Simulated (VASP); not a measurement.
VASP runs on CaS (space group Fm-3m) share one base input (revPBE GGA, plane waves, VASP's PBE PAW potentials (set 64)) and change the settings named in each case.

File POSCAR:
```
CaS
1
    0.0000000000     2.9117040000     2.9117040000
    2.9117040000     0.0000000000     2.9117040000
    2.9117040000     2.9117040000     0.0000000000
Ca S
1 1
Direct
  0.0000000000   0.0000000000   0.0000000000
  0.5000000000   0.5000000000   0.5000000000
```

**INCAR**
```
NELM = 100
SYSTEM = CaS
ISIF = 2
ISMEAR = -1   ! Fermi-Dirac
LASPH = .True.
LWAVE = .False.
LCHARG = .False.
ALGO = Normal
EDIFF = 1E-6   ! SCF stop (eV)
PREC = Accurate
ENCUT = 300
GGA = RE   ! revPBE
LREAL = .False.   ! projection in real space or not
SIGMA = 0.02   ! width (eV)
```

**KPOINTS**
```
Automatic mesh
0
Gamma
5 5 5
0 0 0
```

POTCAR, in this order: Ca_sv S (PBE.64 set). Program: vasp_std.

| change | E(σ→0) (eV/atom) | pressure (GPa) | −TS (eV) |
|---|---|---|---|
| base run | -4.9261 | -1.51 | 0.0000 |
| EDIFF = 1E-09, ENCUT = 420, KPOINTS 7×7×7 Γ-centred mesh | -4.9238 | -1.30 | 0.0000 |
| ENCUT = 240, KPOINTS 2×2×2 Γ-centred mesh | -4.6855 | 0.17 | 0.0000 |
| ENCUT = 150, ISMEAR = 0, SIGMA = 0.5, KPOINTS 8×8×8 Γ-centred mesh | -5.3103 | -34.71 | 0.0000 |
| ENCUT = 180, KPOINTS 1×1×1 Γ-centred mesh | -1.0730 | 21.23 | 0.0000 |
| EDIFF = 1E-04, ENCUT = 180, ISMEAR = 1, SIGMA = 0.272, KPOINTS 3×3×3 Γ-centred mesh | -5.1071 | -10.06 | 0.0018 |
| AEXX = 0.2, AGGAC = 0.81, AGGAX = 0.72, ALDAC = 0.19, GGA = B3, HFRCUT = -1, ISYM = 3, LHFCALC = .TRUE., PRECFOCK = Fast, KPOINTS 3×3×3 Γ-centred mesh | -5.5508 | -1.67 | 0.0000 |
| AEXX = 0.25, GGA = PE, HFSCREEN = 0.2, ISYM = 3, LHFCALC = .TRUE., PRECFOCK = Fast, KPOINTS 2×2×2 Γ-centred mesh | -5.6244 | -1.53 | 0.0000 |
 Energies of different potentials or functionals have different zeros.  At 300 eV the pressure can carry a Pulay error.

Left out are runs that ran out of time, are held back, or changed the cell or the kind of run, fixed moments of cells without a moment, rows past the twelfth, gaps on odd meshes, pressures of charged cells and columns that move by less than the noise.

The structure comes from a computed database's CaS entry; how it stands against other phases isn't given here. The cell was not relaxed at this level, its lattice was scaled by up to 2.5 %.
